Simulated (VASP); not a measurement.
Method: PBE GGA, VASP's PBE PAW potentials (set 64) (plane waves; VASP).

VASP input:

**POSCAR**
```
Pb
1
    0.0000000000     2.5422660000     2.4744460000
    2.4550720000     0.0000000000     2.4744460000
    2.4550720000     2.5422660000     0.0000000000
Pb
1
Direct
  0.0000000000   0.0000000000   0.0000000000
```

### KPOINTS
```
Regular mesh
0
G
11 11 11
0 0 0
```

### INCAR
```
SIGMA = 0.1   # width (eV)
GGA = PE   # PBE
LWAVE = .False.
ENCUT = 400
SYSTEM = Pb
EDIFF = 1E-6   # SCF stop (eV)
LREAL = Auto
ISIF = 2   # forces and stress, cell fixed
PREC = Accurate
LASPH = .True.   # aspherical one-centre terms
ALGO = Normal   # blocked Davidson
LCHARG = .False.
LMAXMIX = 4   # l cut-off of mixed one-centre charges
NELM = 100
ISMEAR = 1
```

POTCAR, in this order: Pb_d (PBE.64 set). Program: vasp_std.

Output

### OUTCAR
```
 ion  position               nearest neighbor table
   1  0.000  0.000  0.000-
  LATTYP: Found a face centered orthorhombic cell.
 ALAT       =     4.9101440000
 B/A-ratio  =     1.0078914183
 C/A-ratio  =     1.0355158627
 Subroutine PRICEL returns:
 Original cell was already a primitive cell.
 Subroutine GETGRP returns: Found  8 space group operations
The static configuration has the point symmetry D_2h.
The dynamic configuration has the point symmetry D_2h.
 Subroutine INISYM returns: Found  8 space group operations
 Subroutine IBZKPT returns following result:
 Found    216 irreducible k-points:

 Following reciprocal coordinates:
            Coordinates               Weight
  0.000000  0.000000  0.000000      1.000000
  0.090909  0.000000 -0.000000      8.000000
  0.181818  0.000000  0.000000      8.000000
  0.272727  0.000000  0.000000      8.000000
  0.363636  0.000000  0.000000      8.000000
  0.454545 -0.000000 -0.000000      8.000000
  0.090909  0.090909  0.000000      2.000000
  0.181818  0.090909  0.000000      8.000000
  0.272727  0.090909  0.000000      8.000000
  0.363636  0.090909  0.000000      8.000000
  0.454545  0.090909  0.000000      8.000000
 -0.454545  0.090909 -0.000000      8.000000
 -0.363636  0.090909  0.000000      8.000000
 -0.272727  0.090909 -0.000000      8.000000
 -0.181818  0.090909  0.000000      8.000000
 -0.090909  0.090909  0.000000      4.000000
  0.181818  0.181818  0.000000      2.000000
  0.272727  0.181818  0.000000      8.000000
  0.363636  0.181818  0.000000      8.000000
  0.454545  0.181818  0.000000      8.000000
 -0.454545  0.181818  0.000000      8.000000
 -0.363636  0.181818 -0.000000      8.000000
 -0.272727  0.181818  0.000000      8.000000
 -0.181818  0.181818  0.000000      4.000000
  0.272727  0.272727  0.000000      2.000000
  0.363636  0.272727  0.000000      8.000000
  0.454545  0.272727  0.000000      8.000000
 -0.454545  0.272727  0.000000      8.000000
 -0.363636  0.272727 -0.000000      8.000000
 -0.272727  0.272727  0.000000      4.000000
  0.363636  0.363636  0.000000      2.000000
  0.454545  0.363636 -0.000000      8.000000
 -0.454545  0.363636 -0.000000      8.000000
 -0.363636  0.363636 -0.000000      4.000000
  0.454545  0.454545  0.000000      2.000000
 -0.454545  0.454545  0.000000      4.000000
  0.090909  0.000000  0.090909      2.000000
  0.181818  0.000000  0.090909      8.000000
  0.272727 -0.000000  0.090909      8.000000
  0.363636  0.000000  0.090909      8.000000
   k-points           NKPTS =    216   k-points in BZ     NKDIM =    216   number of bands    NBANDS=     11
   number of dos      NEDOS =    301   number of ions     NIONS =      1
   total plane-waves  NPLWV =  13824
   dimension x,y,z NGX =    24 NGY =   24 NGZ =   24
   dimension x,y,z NGXF=    48 NGYF=   48 NGZF=   48
   ions per type =               1
   PREC   = accura    normal or accurate (medium, high low for compatibility)
   ISTART =      0    job   : 0-new  1-cont  2-samecut
   ICHARG =      2    charge: 1-file 2-atom 10-const
   ISPIN  =      1    spin polarized calculation?
   LNONCOLLINEAR =      F non collinear calculations
   LSORBIT =      F    spin-orbit coupling
   INIWAV =      1    electr: 0-lowe 1-rand  2-diag
   ENCUT  =  400.0 eV  29.40 Ry    5.42 a.u.   5.79  5.68  5.76*2*pi/ulx,y,z
   NELM   =    100;   NELMIN=  2; NELMDL= -5     # of ELM steps
   EDIFF  = 0.1E-05   stopping-criterion for ELM
   LREAL  =      T    real-space projection
   NLSPLINE    = F    spline interpolate recip. space projectors
...
```

File OSZICAR:
```
       N       E                     dE             d eps       ncg     rms          rms(c)
DAV:   1     0.949257969780E+02    0.94926E+02   -0.64355E+03  4821   0.123E+03
DAV:   2     0.735954091530E+00   -0.94190E+02   -0.92436E+02  4905   0.299E+02
DAV:   3    -0.347230908979E+01   -0.42083E+01   -0.41937E+01  5525   0.765E+01
DAV:   4    -0.356668011554E+01   -0.94371E-01   -0.94354E-01  5698   0.126E+01
DAV:   5    -0.357059473560E+01   -0.39146E-02   -0.39145E-02  6070   0.225E+00    0.517E-01
DAV:   6    -0.356158271600E+01    0.90120E-02   -0.14900E-02  5725   0.234E+00    0.261E-01
DAV:   7    -0.355950875222E+01    0.20740E-02   -0.66386E-03  5673   0.147E+00    0.914E-02
DAV:   8    -0.355947190576E+01    0.36846E-04   -0.39702E-04  5573   0.378E-01    0.102E-02
DAV:   9    -0.355946908788E+01    0.28179E-05   -0.10672E-05  6192   0.607E-02    0.499E-03
DAV:  10    -0.355946806388E+01    0.10240E-05   -0.10162E-06  3324   0.105E-02    0.458E-04
DAV:  11    -0.355946814762E+01   -0.83732E-07   -0.14583E-07  2691   0.809E-03
   1 F= -.35594681E+01 E0= -.35595287E+01  d E =0.181541E-03
```

File OUTCAR:
```
------------------------ aborting loop because EDIFF is reached ----------------------------------------
  FORCE on cell =-STRESS in cart. coord.  units (eV):
  Direction    XX          YY          ZZ          XY          YZ          ZX
  --------------------------------------------------------------------------------------
  Total        0.3135022      0.1085613      0.2485417      0.0000000      0.0000000      0.0000000
  in kB       16.2613999      5.6310880     12.8918905      0.0000000      0.0000000      0.0000000
  external PRESSURE =      11.5947928 kB  Pullay stress =       0.0000000 kB
  volume of cell :       30.89
      direct lattice vectors                 reciprocal lattice vectors
     0.000000000  2.542266000  2.474446000    -0.203660015  0.196674935  0.202065432
     2.455072000  0.000000000  2.474446000     0.203660015 -0.196674935  0.202065432
     2.455072000  2.542266000  0.000000000     0.203660015  0.196674935 -0.202065432
 POSITION                                       TOTAL-FORCE (eV/Angst)
 -----------------------------------------------------------------------------------
      0.00000      0.00000      0.00000         0.000000      0.000000      0.000000
 -----------------------------------------------------------------------------------
    total drift:                               -0.000000      0.000000      0.000000
  FREE ENERGIE OF THE ION-ELECTRON SYSTEM (eV)
  ---------------------------------------------------
  free  energy   TOTEN  =        -3.5594681476 eV

  energy  without entropy=       -3.5596496891  energy(sigma->0) =       -3.55952866
```
(Selected blocks of OUTCAR.)

The crystal is fcc Pb with its lattice strained to face-centred orthorhombic (Fmmm). The cell was not relaxed at this level. The run is one of a series of settings (LREAL = Auto against the base run), some of them coarse on purpose.
